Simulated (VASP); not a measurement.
All values below come from PBEsol GGA, VASP's PBE PAW potentials (set 64) (plane waves; VASP). For the alloy's cell: Settings: 400 eV cut-off, 7×7×15 Γ-centred mesh, tetrahedra with Blöchl corrections, potentials Ir Ag.

```csv
end member,E (eV/atom),V (Å³/atom),gap (eV)
Ag (fcc),-3.3087,16.55,0.00
Ir (fcc),-9.8195,14.08,0.00
```

An ordered cell with a fraction 0.25 of the second end member relaxes to

```
Ag3Ir
1.0
   -0.10306     3.92140     4.10229
    3.92140    -0.10306     4.10229
    1.90917     1.90917     0.00000
Ir Ag
1 3
Cartesian
  1.90917   1.90917   0.00000
  3.86987   1.85764   2.05114
 -0.05153   1.96070   2.05114
  1.90917   1.90917   4.10229
```

Unless said otherwise, spin-orbit coupling is left out, though it shifts the bands of the heavy elements here.

### Question
Estimate the mixing energy, the deviation from a linear volume and the gap.

### Answer
Its energy is -4.6514 eV/atom, so the mixing energy is 285 meV/atom. The volume of 15.76 Å³/atom lies -1.1 % from the linear mean. The cell is without a gap at this level.
